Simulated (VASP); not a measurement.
Calculation: PBEsol GGA, VASP's PBE PAW potentials (set 64) (plane waves; VASP).

VASP ran on this input.

File KPOINTS:
```
Regular mesh
0
G
 6 6 5
0 0 0
```

### INCAR
```
LCHARG = .FALSE.
NELM = 100   ! most electronic steps
ISMEAR = 0   ! Gaussian
ALGO = Normal   ! blocked Davidson
ENCUT = 620   ! plane-wave cut-off (eV)
LREAL = .FALSE.   ! projection in real space or not
EDIFF = 1E-6   ! SCF stop (eV)
SYSTEM = SiO2
PREC = Accurate
EDIFFG = -0.005   ! ionic stop
IBRION = 2   ! conjugate gradients
LASPH = .TRUE.   ! aspherical one-centre terms
LWAVE = .FALSE.
GGA = PS
ISIF = 4
SIGMA = 0.05   ! width (eV)
NSW = 40   ! most ionic steps
```

**POSCAR**
```
SiO2
1
    2.3997697852    -4.1565233083     0.0000000000
    2.3997697852     4.1565233083     0.0000000000
    0.0000000000     0.0000000000     5.2759359860
Si O
3 6
Direct
  0.0000000000   0.4699249820   0.3333330000
  0.5300750180   0.5300750180   0.0000000000
  0.4699249820   0.0000000000   0.6666670000
  0.2672402983   0.4125802067   0.2145346247
  0.5874197933   0.8546600916   0.8812016247
  0.7327597017   0.1453399084   0.4521313753
  0.8546600916   0.5874197933   0.1187983753
  0.4125802067   0.2672402983   0.7854653753
  0.1453399084   0.7327597017   0.5478686247
```

POTCAR, in this order: Si O (PBE.64 set). Program: vasp_std.

Output

OUTCAR:
```
 ion  position               nearest neighbor table
   1  0.000  0.470  0.333-   6 1.57   4 1.57   7 1.57   9 1.57   2 2.99   2 2.99   3 2.99   3 2.99
  LATTYP: Found a hexagonal cell.
 ALAT       =     4.7995396690
 C/A-ratio  =     1.0992587518
 Subroutine PRICEL returns:
 Original cell was already a primitive cell.
 Subroutine GETGRP returns: Found  6 space group operations
The static configuration has the point symmetry C_2 .
 The point group associated with its full space group is D_3 .
The dynamic configuration has the point symmetry C_2 .
 Subroutine INISYM returns: Found  6 space group operations
 Subroutine IBZKPT returns following result:
 Found     27 irreducible k-points:

 Following reciprocal coordinates:
            Coordinates               Weight
  0.000000  0.000000  0.000000      1.000000
  0.166667 -0.000000  0.000000      6.000000
  0.333333 -0.000000  0.000000      6.000000
  0.500000  0.000000  0.000000      3.000000
  0.166667  0.166667  0.000000      6.000000
  0.333333  0.166667  0.000000     12.000000
  0.333333  0.333333  0.000000      2.000000
  0.000000  0.000000  0.200000      2.000000
  0.166667 -0.000000  0.200000      6.000000
 -0.000000  0.166667  0.200000      6.000000
  0.333333 -0.000000  0.200000      6.000000
 -0.000000  0.333333  0.200000      6.000000
  0.500000  0.000000  0.200000      6.000000
  0.166667  0.166667  0.200000     12.000000
  0.333333  0.166667  0.200000     12.000000
 -0.166667  0.500000  0.200000     12.000000
  0.333333  0.333333  0.200000      4.000000
  0.000000  0.000000  0.400000      2.000000
  0.166667 -0.000000  0.400000      6.000000
 -0.000000  0.166667  0.400000      6.000000
  0.333333 -0.000000  0.400000      6.000000
 -0.000000  0.333333  0.400000      6.000000
  0.500000  0.000000  0.400000      6.000000
  0.166667  0.166667  0.400000     12.000000
  0.333333  0.166667  0.400000     12.000000
 -0.166667  0.500000  0.400000     12.000000
  0.333333  0.333333  0.400000      4.000000
   k-points           NKPTS =     27   k-points in BZ     NKDIM =     27   number of bands    NBANDS=     29
   number of dos      NEDOS =    301   number of ions     NIONS =      9
   total plane-waves  NPLWV =  76800
   dimension x,y,z NGX =    40 NGY =   40 NGZ =   48
   dimension x,y,z NGXF=    80 NGYF=   80 NGZF=   96
   ions per type =               3   6
   PREC   = accura    normal or accurate (medium, high low for compatibility)
   ISTART =      0    job   : 0-new  1-cont  2-samecut
   ICHARG =      2    charge: 1-file 2-atom 10-const
   ISPIN  =      1    spin polarized calculation?
   LNONCOLLINEAR =      F non collinear calculations
   LSORBIT =      F    spin-orbit coupling
   INIWAV =      1    electr: 0-lowe 1-rand  2-diag
   ENCUT  =  620.0 eV  45.57 Ry    6.75 a.u.   9.74  9.74 10.71*2*pi/ulx,y,z
   NELM   =    100;   NELMIN=  2; NELMDL= -5     # of ELM steps
   EDIFF  = 0.1E-05   stopping-criterion for ELM
   LREAL  =      F    real-space projection
   NLSPLINE    = F    spline interpolate recip. space projectors
   LMAXMIX     =    2 max onsite mixed and CHGCAR
   VOSKOWN=      0    Vosko Wilk Nusair interpolation
   EDIFFG = -.5E-02   stopping-criterion for IOM
   NSW    =     40    number of steps for IOM
   NBLOCK =      1;   KBLOCK =     40    inner block; outer block
   IBRION =      2    ionic relax: 0-MD 1-quasi-New 2-CG
   NFREE  =      1    steps in history (QN), initial steepest desc. (CG)
   ISIF   =      4    stress and relaxation
   ISYM   =      2    0-nonsym 1-usesym 2-fastsym
   TEIN   =    0.0    initial temperature
   TEBEG  =    0.0;   TEEND  =   0.0 temperature during run
   SMASS  =  -3.00    Nose mass-parameter (am)
   PSTRESS=    0.0 pullay stress
...
```

**OSZICAR**
```
...
DAV:   1    -0.739002783969E+02   -0.12047E-03   -0.13540E-02  1576   0.823E-01    0.281E-02
DAV:   2    -0.739002944628E+02   -0.16066E-04   -0.26165E-04  1826   0.108E-01    0.148E-02
DAV:   3    -0.739002896344E+02    0.48283E-05   -0.49097E-06  1660   0.187E-02    0.702E-03
DAV:   4    -0.739002883964E+02    0.12380E-05   -0.41667E-06  1734   0.159E-02    0.130E-03
DAV:   5    -0.739002884688E+02   -0.72441E-07   -0.66859E-07  1073   0.603E-03
  20 F= -.73900288E+02 E0= -.73900288E+02  d E =-.130603E-03
       N       E                     dE             d eps       ncg     rms          rms(c)
DAV:   1    -0.739004889133E+02   -0.20052E-03   -0.12192E-01  1566   0.247E+00    0.849E-02
DAV:   2    -0.739006356380E+02   -0.14672E-03   -0.23584E-03  1826   0.324E-01    0.448E-02
DAV:   3    -0.739005924515E+02    0.43187E-04   -0.45233E-05  1836   0.564E-02    0.211E-02
DAV:   4    -0.739005816245E+02    0.10827E-04   -0.36326E-05  1829   0.468E-02    0.403E-03
DAV:   5    -0.739005820348E+02   -0.41029E-06   -0.58050E-06  1796   0.174E-02
  21 F= -.73900582E+02 E0= -.73900582E+02  d E =-.424169E-03
       N       E                     dE             d eps       ncg     rms          rms(c)
DAV:   1    -0.739003300553E+02    0.25157E-03   -0.48764E-01  1566   0.494E+00    0.170E-01
DAV:   2    -0.739009204445E+02   -0.59039E-03   -0.94799E-03  1826   0.649E-01    0.898E-02
DAV:   3    -0.739007478716E+02    0.17257E-03   -0.18162E-04  1836   0.113E-01    0.425E-02
DAV:   4    -0.739007043844E+02    0.43487E-04   -0.14693E-04  1829   0.941E-02    0.816E-03
DAV:   5    -0.739007058950E+02   -0.15105E-05   -0.23701E-05  1816   0.351E-02    0.546E-03
DAV:   6    -0.739007057638E+02    0.13116E-06   -0.41875E-07  1143   0.447E-03
  22 F= -.73900706E+02 E0= -.73900706E+02  d E =-.547898E-03
       N       E                     dE             d eps       ncg     rms          rms(c)
DAV:   1    -0.739006997652E+02    0.61297E-05   -0.43517E-02  1566   0.147E+00    0.504E-02
DAV:   2    -0.739007530237E+02   -0.53258E-04   -0.83456E-04  1826   0.193E-01    0.269E-02
DAV:   3    -0.739007379097E+02    0.15114E-04   -0.15997E-05  1836   0.336E-02    0.127E-02
DAV:   4    -0.739007341978E+02    0.37119E-05   -0.12845E-05  1829   0.279E-02    0.235E-03
DAV:   5    -0.739007342660E+02   -0.68181E-07   -0.19257E-06  1121   0.103E-02
  23 F= -.73900734E+02 E0= -.73900734E+02  d E =-.576401E-03
       N       E                     dE             d eps       ncg     rms          rms(c)
DAV:   1    -0.739008097445E+02   -0.75547E-04   -0.27439E-02  1566   0.117E+00    0.430E-02
DAV:   2    -0.739008595065E+02   -0.49762E-04   -0.59005E-04  1826   0.161E-01    0.179E-02
DAV:   3    -0.739008538838E+02    0.56227E-05   -0.74489E-06  1826   0.229E-02    0.100E-02
DAV:   4    -0.739008517168E+02    0.21670E-05   -0.84471E-06  1816   0.236E-02    0.173E-03
DAV:   5    -0.739008518741E+02   -0.15729E-06   -0.16537E-06  1053   0.935E-03
  24 F= -.73900852E+02 E0= -.73900852E+02  d E =-.117608E-03
       N       E                     dE             d eps       ncg     rms          rms(c)
DAV:   1    -0.739008598264E+02   -0.81097E-05   -0.82004E-03  1566   0.637E-01    0.239E-02
DAV:   2    -0.739008746233E+02   -0.14797E-04   -0.17716E-04  1826   0.882E-02    0.959E-03
DAV:   3    -0.739008728990E+02    0.17243E-05   -0.20914E-06  1293   0.125E-02    0.539E-03
DAV:   4    -0.739008722483E+02    0.65066E-06   -0.27783E-06  1218   0.137E-02
  25 F= -.73900872E+02 E0= -.73900872E+02  d E =-.137982E-03
       N       E                     dE             d eps       ncg     rms          rms(c)
DAV:   1    -0.739009008320E+02   -0.27933E-04   -0.19101E-03  1576   0.316E-01    0.119E-02
DAV:   2    -0.739009036121E+02   -0.27801E-05   -0.37363E-05  1839   0.408E-02    0.488E-03
DAV:   3    -0.739009032045E+02    0.40767E-06   -0.48848E-07  1133   0.602E-03
  26 F= -.73900903E+02 E0= -.73900903E+02  d E =-.309562E-04
       N       E                     dE             d eps       ncg     rms          rms(c)
DAV:   1    -0.739009477643E+02   -0.44152E-04   -0.16992E-02  1566   0.943E-01    0.355E-02
DAV:   2    -0.739009729724E+02   -0.25208E-04   -0.32115E-04  1839   0.120E-01    0.139E-02
DAV:   3    -0.739009698116E+02    0.31607E-05   -0.46785E-06  1658   0.176E-02    0.841E-03
DAV:   4    -0.739009685373E+02    0.12743E-05   -0.54235E-06  1836   0.178E-02    0.174E-03
DAV:   5    -0.739009686501E+02   -0.11275E-06   -0.93986E-07  1093   0.705E-03
  27 F= -.73900969E+02 E0= -.73900969E+02  d E =-.964018E-04
       N       E                     dE             d eps       ncg     rms          rms(c)
DAV:   1    -0.739008919367E+02    0.76601E-04   -0.68525E-02  1566   0.190E+00    0.716E-02
DAV:   2    -0.739009977158E+02   -0.10578E-03   -0.13261E-03  1839   0.244E-01    0.279E-02
DAV:   3    -0.739009849570E+02    0.12759E-04   -0.19335E-05  1826   0.356E-02    0.170E-02
DAV:   4    -0.739009798544E+02    0.51027E-05   -0.21103E-05  1831   0.355E-02    0.348E-03
DAV:   5    -0.739009802568E+02   -0.40245E-06   -0.39001E-06  1586   0.139E-02
  28 F= -.73900980E+02 E0= -.73900980E+02  d E =-.108009E-03
       N       E                     dE             d eps       ncg     rms          rms(c)
DAV:   1    -0.739009783382E+02    0.15162E-05   -0.12448E-02  1566   0.808E-01    0.291E-02
DAV:   2    -0.739009979124E+02   -0.19574E-04   -0.23937E-04  1839   0.104E-01    0.123E-02
DAV:   3    -0.739009956126E+02    0.22998E-05   -0.33917E-06  1426   0.153E-02    0.762E-03
DAV:   4    -0.739009947576E+02    0.85495E-06   -0.48519E-06  1813   0.169E-02
  29 F= -.73900995E+02 E0= -.73900995E+02  d E =-.122509E-03
       N       E                     dE             d eps       ncg     rms          rms(c)
DAV:   1    -0.739010154531E+02   -0.19841E-04   -0.26717E-03  1566   0.369E-01    0.316E-02
DAV:   2    -0.739010116341E+02    0.38191E-05   -0.62363E-05  1831   0.558E-02    0.163E-02
DAV:   3    -0.739010069658E+02    0.46683E-05   -0.53915E-06  1816   0.194E-02    0.423E-03
DAV:   4    -0.739010068103E+02    0.15547E-06   -0.13832E-06  1103   0.867E-03
  30 F= -.73901007E+02 E0= -.73901007E+02  d E =-.120527E-04
       N       E                     dE             d eps       ncg     rms          rms(c)
DAV:   1    -0.739010110815E+02   -0.41157E-05   -0.28009E-04  1566   0.120E-01    0.101E-02
DAV:   2    -0.739010107246E+02    0.35682E-06   -0.63023E-06  1775   0.178E-02
  31 F= -.73901011E+02 E0= -.73901011E+02  d E =-.159670E-04
       N       E                     dE             d eps       ncg     rms          rms(c)
DAV:   1    -0.739010102228E+02    0.85861E-06   -0.67055E-06  1705   0.184E-02    0.299E-03
DAV:   2    -0.739010101481E+02    0.74691E-07   -0.12757E-07   853   0.274E-03
  32 F= -.73901010E+02 E0= -.73901010E+02  d E =-.153905E-04
       N       E                     dE             d eps       ncg     rms          rms(c)
DAV:   1    -0.739010101938E+02    0.29018E-07   -0.17744E-06   813   0.990E-03    0.632E-04
DAV:   2    -0.739010101950E+02   -0.11914E-08   -0.12932E-07   798   0.293E-03
  33 F= -.73901010E+02 E0= -.73901010E+02  d E =-.154374E-04
       N       E                     dE             d eps       ncg     rms          rms(c)
DAV:   1    -0.739010263206E+02   -0.16127E-04   -0.17817E-03  1566   0.305E-01    0.179E-02
DAV:   2    -0.739010251723E+02    0.11483E-05   -0.26755E-05  1826   0.350E-02    0.936E-03
DAV:   3    -0.739010235389E+02    0.16334E-05   -0.13205E-06  1143   0.100E-02    0.296E-03
DAV:   4    -0.739010234104E+02    0.12848E-06   -0.66679E-07   938   0.627E-03
  34 F= -.73901023E+02 E0= -.73901023E+02  d E =-.132154E-04
```

**OUTCAR**
```
------------------------ aborting loop because EDIFF is reached ----------------------------------------
  FORCE on cell =-STRESS in cart. coord.  units (eV):
  Direction    XX          YY          ZZ          XY          YZ          ZX
  --------------------------------------------------------------------------------------
  Total        2.4250325      2.4250328      2.4674401      0.0000000      0.0000000      0.0000000
  in kB       36.9146564     36.9146612     37.5601998      0.0000000      0.0000000      0.0000000
  external PRESSURE =      37.1298392 kB  Pullay stress =       0.0000000 kB
  volume of cell :      105.25
      direct lattice vectors                 reciprocal lattice vectors
     2.390722749 -4.140853537  0.000000000     0.209141775 -0.120748052  0.000000000
     2.390722749  4.140853537 -0.000000000     0.209141775  0.120748052 -0.000000000
     0.000000000  0.000000000  5.315942013     0.000000000  0.000000000  0.188113414
 POSITION                                       TOTAL-FORCE (eV/Angst)
 -----------------------------------------------------------------------------------
      3.48030     -2.25365      1.77198         0.001477      0.002558     -0.000000
      2.60229      0.00000      0.00000        -0.002954      0.000000      0.000000
      3.48030      2.25365      3.54396         0.001477     -0.002558      0.000000
      1.66137      0.47354      1.23533        -0.000048     -0.000471     -0.004118
      3.54066      1.20202      4.77929         0.000432      0.000194     -0.004118
      1.97014     -2.46529      2.30863        -0.000384     -0.000277      0.004118
      3.54066     -1.20202      0.53665         0.000432     -0.000194      0.004118
      1.66137     -0.47354      4.08061        -0.000048      0.000471      0.004118
      1.97014      2.46529      3.00732        -0.000384      0.000277     -0.004118
 -----------------------------------------------------------------------------------
    total drift:                               -0.001433     -0.000101      0.000004
  FREE ENERGIE OF THE ION-ELECTRON SYSTEM (eV)
  ---------------------------------------------------
  free  energy   TOTEN  =       -73.9010234104 eV

  energy  without entropy=      -73.9010234104  energy(sigma->0) =      -73.90102341

 reached required accuracy - stopping structural energy minimisation
```
(Selected blocks of OUTCAR.)

**CONTCAR**
```
SiO2
   1.00000000000000
     2.3907227490371268   -4.1408535367796802    0.0000000000000000
     2.3907227490371268    4.1408535367796802   -0.0000000000000000
     0.0000000000000000    0.0000000000000000    5.3159420126871142
  Si              O
     3     6
Direct
     0.9999999999766537    0.4557514741304962    0.3333330000000032
     0.5442485258928500    0.5442485258928500    0.0000000000000000
     0.4557514741304962    0.9999999999766537    0.6666669999999968
     0.2902825948751256    0.4046416911779460    0.2323823010827038
     0.5953583088979336    0.8856409037779504    0.8990493010827004
     0.7097174050441033    0.1143590962269407    0.4342836989172955
     0.8856409037779504    0.5953583088979336    0.1009506989172994
     0.4046416911779460    0.2902825948751256    0.7676176989172964
     0.1143590962269407    0.7097174050441033    0.5657163010827043
```

The compound is SiO2 in the quartz structure. This cell is one point of a volume scan, at 0.91 of the reference volume. Symmetry was kept, so distortions that lower it aren't found.
